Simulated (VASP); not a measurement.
# Hg2I3 (a cell with a defect) in VASP: notebook, part 2 of 2

VASP 6.6.1. Earlier steps stand in the parts before.

## 3. Single point, PBE, collinear spin, typed start

Contents of INCAR:

```
SYSTEM = Hg2I3
PREC = Accurate ; ENCUT = 520
EDIFF = 1E-6 ; ISMEAR = 1
SIGMA = 0.001 ; LREAL = .FALSE.
LASPH = .TRUE. ; NELM = 150
ALGO = Fast ; ISIF = 2
LWAVE = .FALSE. ; LCHARG = .FALSE.
ISPIN = 2 ; MAGMOM = 0.2 0.2 0.2 0.2 0.2
LORBIT = 11 ; GGA = PE
NBANDS = 34 ; ISYM = 0
```

Contents of KPOINTS:

```
Automatic mesh
0
G
  3 3 2
  0 0 0
```

Contents of POSCAR:

```
Hg2I3
1.0
    4.3998870000     -0.0163960000      0.0089750000
   -0.0163960000      4.3383470000     -0.0061190000
    0.0254620000     -0.0173600000     12.4198070000
Hg I
2 3
Direct
    0.9532376013      0.0361197865      0.9910647331
    0.5430985216      0.4961290609      0.4760587266
    0.0152172607      0.4482362577      0.1536821130
    0.4964451566     -0.0146691261      0.3839012671
    0.5146071050      0.9816231344      0.8518019606
```

Potentials or basis: VASP PAW PBE potentials, release 64 (Hg, I).

Launch:

```sh
$ cat potpaw_PBE.64/Hg/POTCAR potpaw_PBE.64/I/POTCAR > POTCAR
$ mpirun -np 1 vasp_std > vasp.out
```

OUTCAR:

```text
SYSTEM = Hg2I3
   PREC = Accurate
   ENCUT = 520
   EDIFF = 1E-6
   ISMEAR = 1
   LREAL = .FALSE.
   LASPH = .TRUE.
   NELM = 150
   ISIF = 2
   ISPIN = 2
   LORBIT = 11
   GGA = PE
   ISYM = 0

 ion  position               nearest neighbor table
   1  0.953  0.036  0.991-   5 2.61   3 2.71   5 3.02   3 3.27
   2  0.543  0.496  0.476-   4 2.42   4 2.50
   3  0.015  0.448  0.154-   1 2.71   1 3.27
   4  0.496  0.985  0.384-   2 2.42   2 2.50
   5  0.515  0.982  0.852-   1 2.61   1 3.02
[... 907 lines left out ...]
     4.399887000 -0.016396000  0.008975000     0.227282711  0.000858318 -0.000464755
    -0.016396000  4.338347000 -0.006119000     0.000858318  0.230506235  0.000320434
     0.025462000 -0.017360000 12.419807000    -0.000163820  0.000112946  0.080517043

 POSITION                                       TOTAL-FORCE (eV/Angst)
 -----------------------------------------------------------------------------------
      4.21878      0.12387     12.31717         0.769653     -0.157760      0.750876
      2.39356      2.13521      5.91440         0.612397     -0.992668      3.644176
      0.06352      1.94169      1.90610         0.138278      0.447509      0.044717
      2.17792      4.25990      4.76641        -0.635461      0.943147     -3.551598
      2.26981      4.23540     10.57783        -0.884867     -0.240228     -0.888171
 -----------------------------------------------------------------------------------
    total drift:                                0.000361     -0.000057     -0.000411

  FREE ENERGIE OF THE ION-ELECTRON SYSTEM (eV)
  ---------------------------------------------------
  free  energy   TOTEN  =        -3.5549819848 eV

  energy  without entropy=       -3.5549955678  energy(sigma->0) =       -3.55498651

 total charge

# of ion       s       p       d       tot
------------------------------------------
    1        0.731   0.335   9.401  10.467
    2        0.907   0.389   9.390  10.686
    3        1.517   2.744   0.016   4.277
    4        1.534   2.791   0.067   4.393
    5        1.514   2.760   0.022   4.295
--------------------------------------------------
tot          6.203   9.018  18.896  34.118

 magnetization (x)

# of ion       s       p       d       tot
------------------------------------------
    1        0.000   0.000   0.000   0.001
    2        0.063   0.013   0.020   0.096
    3        0.001   0.004   0.000   0.005
    4        0.014   0.078   0.006   0.097
    5       -0.001   0.001   0.000   0.001
--------------------------------------------------
tot          0.077   0.096   0.026   0.199
```

OSZICAR:

```text
N       E                     dE             d eps       ncg     rms          rms(c)
DAV:   1     0.297274546961E+03    0.29727E+03   -0.18127E+04  1360   0.109E+03
DAV:   2     0.163503673353E+02   -0.28092E+03   -0.26545E+03  1602   0.246E+02
DAV:   3    -0.388799053803E+01   -0.20238E+02   -0.20091E+02  1648   0.636E+01
DAV:   4    -0.428565593544E+01   -0.39767E+00   -0.39746E+00  1784   0.883E+00
DAV:   5    -0.429076746779E+01   -0.51115E-02   -0.51108E-02  1690   0.116E+00    0.157E+01
RMM:   6    -0.363085845856E+01    0.65991E+00   -0.11344E+00  1467   0.469E+00    0.110E+01
RMM:   7    -0.356395119400E+01    0.66907E-01   -0.49023E-01  1566   0.236E+00    0.318E+00
RMM:   8    -0.355783501958E+01    0.61162E-02   -0.52527E-02  1581   0.127E+00    0.994E-01
RMM:   9    -0.355491975997E+01    0.29153E-02   -0.79405E-03  1626   0.442E-01    0.428E-01
RMM:  10    -0.355472445482E+01    0.19531E-03   -0.22373E-03  1691   0.220E-01    0.247E-01
RMM:  11    -0.355490736287E+01   -0.18291E-03   -0.90940E-04  1619   0.137E-01    0.899E-02
RMM:  12    -0.355495222696E+01   -0.44864E-04   -0.20692E-04  1672   0.666E-02    0.480E-02
RMM:  13    -0.355496711208E+01   -0.14885E-04   -0.48949E-05  1661   0.351E-02    0.274E-02
RMM:  14    -0.355498073245E+01   -0.13620E-04   -0.26336E-05  1660   0.243E-02    0.103E-02
RMM:  15    -0.355498187982E+01   -0.11474E-05   -0.87545E-06  1437   0.139E-02    0.332E-03
RMM:  16    -0.355498198483E+01   -0.10500E-06   -0.25114E-06  1372   0.691E-03
   1 F= -.35549820E+01 E0= -.35549865E+01  d E =0.135830E-04  mag=     0.3331
```

stdout:

```text
POSCAR found type information on POSCAR HgI
 POSCAR found :  2 types and       5 ions
 scaLAPACK will be used
 LDA part: xc-table for (Slater+PW92), standard interpolation
 POSCAR, INCAR and KPOINTS ok, starting setup
 FFT: planning ... GRIDC
 FFT: planning ... GRID_SOFT
 FFT: planning ... GRID
 WAVECAR not read
 entering main loop
```

Wall time 2.5 min (1 thread of Intel Xeon Platinum 8488C (Sapphire Rapids), shared host); peak memory 0.45 GiB.

Results:

* Free energy: -3.5550 eV
* Pressure: 6.2 GPa
* Largest force: 3.826 eV/Å
* Band gap on the k mesh: none (metal or under the smearing width)
* Net moment: 0.33 μB per cell
* Site moments: Hg +0.00, +0.10; I +0.01, +0.10, +0.00 μB
* Valence electrons inside the program's atomic spheres: Hg 10.47, 10.69; I 4.28, 4.39, 4.29

Forces on the atoms (eV/Å):
```
Hg   0.770 -0.158  0.751
Hg   0.612 -0.993  3.644
I    0.138  0.448  0.045
I   -0.635  0.943 -3.552
I   -0.885 -0.240 -0.888
```

Stress tensor (GPa, compression positive):
```
 1.85  0.11  1.63
 0.11 12.63 -0.07
 1.63 -0.07  4.01
```

Levels at points of the mesh, in eV from the Fermi level:
Spin up:
| k point | band 19 | band 20 | band 21 | band 22 | band 23 | band 24 | band 25 | band 26 | band 27 | band 28 |
| --- | --- | --- | --- | --- | --- | --- | --- | --- | --- | --- |
| (0.00, 0.00, 0.00) | -2.48 | -2.29 | -1.81 | -1.70 | -0.55 | 0.54 | 1.84 | 2.80 | 3.92 | 4.40 |
| (0.00, 0.00, 0.50) | -2.50 | -2.32 | -1.81 | -1.70 | -0.34 | 0.30 | 1.88 | 2.86 | 3.92 | 4.35 |
Spin down:
```csv
k point,band 19,band 20,band 21,band 22,band 23,band 24,band 25,band 26
"(0.00, 0.00, 0.00)",-2.48,-2.29,-1.81,-1.69,-0.43,0.59,1.95,2.80
"(0.00, 0.00, 0.50)",-2.49,-2.31,-1.80,-1.69,-0.21,0.35,1.98,2.87
```

Caveat: the k mesh is coarse (spacing up to 0.48 Å⁻¹), so the values aren't converged. The run has no spin-orbit coupling, so splittings on Hg, I are missing.

## 4. Single point, PBE, collinear spin, typed start

Contents of INCAR:

```
ALGO     = Normal         # electronic algorithm
EDIFF    = 1E-7           # SCF threshold, eV
ENCUT    = 520            # plane-wave cutoff, eV
GGA      = PE             # functional
ISIF     = 2              # what is computed and relaxed
ISMEAR   = 1              # smearing method
ISPIN    = 2              # spin polarisation
ISYM     = 0            
LASPH    = True           # aspherical terms in the spheres
LCHARG   = False          # write CHGCAR
LORBIT   = 11             # projections on sites
LREAL    = False          # projectors in reciprocal space
LWAVE    = False          # write WAVECAR
MAGMOM   = 0.2 0.2 0.2 0.2 0.2 # initial moments
NBANDS   = 34             # bands
NELM     = 150            # most SCF steps
PREC     = Accurate       # precision mode
SIGMA    = 0.001          # smearing width, eV
```

Contents of KPOINTS:

```
k-points
0
Gamma
  3 3 2
```

Contents of POSCAR:

```
Hg2I3
1.0
    4.3998870000     -0.0163960000      0.0089750000
   -0.0163960000      4.3383470000     -0.0061190000
    0.0254620000     -0.0173600000     12.4198070000
Hg I
2 3
Direct
    0.9492687995      0.0329701153      0.9943888063
    0.5617524536      0.4962621604      0.4793180683
    0.0122455675      0.4499819279      0.1551249174
    0.4805717882     -0.0211259025      0.3763277158
    0.5102402396      0.9911025927      0.8475265478
```

Launch:

```sh
$ cat potpaw_PBE.64/Hg/POTCAR potpaw_PBE.64/I/POTCAR > POTCAR
$ mpirun -np 1 vasp_std > vasp.out
```

Run time: 2.7 min. Hardware: 1 thread of Intel Xeon Platinum 8488C (Sapphire Rapids), shared host; peak memory 0.45 GiB.

The run converged. Its results:

```
Free energy                                           : -4.1470 eV
Pressure                                              : 4.2 GPa
Largest force                                         : 3.206 eV/Å
Band gap on the k mesh                                : none (metal or under the smearing width)
Net moment                                            : 0.56 μB per cell
Site moments                                          : Hg -0.00, +0.17; I -0.00, +0.12, +0.00 μB
Valence electrons inside the program's atomic spheres : Hg 10.44, 10.60; I 4.27, 4.35, 4.28
```

Forces on the atoms (eV/Å):
```
Hg   0.448 -0.248  0.269
Hg   0.807 -1.097  2.902
I    0.130  0.469  0.050
I   -0.839  1.042 -2.813
I   -0.546 -0.168 -0.408
```

Stress tensor (GPa, compression positive):
```
 1.33 -0.07  1.46
-0.07  8.25 -0.28
 1.46 -0.28  3.11
```

Levels at points of the mesh, in eV from the Fermi level:
Spin up:
```
           k point  band 19  band 20  band 21  band 22  band 23  band 24  band 25  band 26  band 27  band 28
(0.00, 0.00, 0.00)    -2.22    -2.07    -1.60    -1.55    -0.48     0.74     2.24     3.02     4.00     4.69
(0.00, 0.00, 0.50)    -2.24    -2.09    -1.59    -1.53    -0.22     0.44     2.30     3.10     4.01     4.65
```
Spin down:
| k point | band 19 | band 20 | band 21 | band 22 | band 23 | band 24 | band 25 | band 26 |
| --- | --- | --- | --- | --- | --- | --- | --- | --- |
| (0.00, 0.00, 0.00) | -2.21 | -2.04 | -1.59 | -1.54 | -0.32 | 0.79 | 2.43 | 3.02 |
| (0.00, 0.00, 0.50) | -2.23 | -2.07 | -1.58 | -1.53 | -0.06 | 0.50 | 2.46 | 3.13 |

Caveat: the k mesh is coarse (spacing up to 0.48 Å⁻¹), so the values aren't converged. Spin-orbit coupling is left out, which matters for the levels of Hg, I.
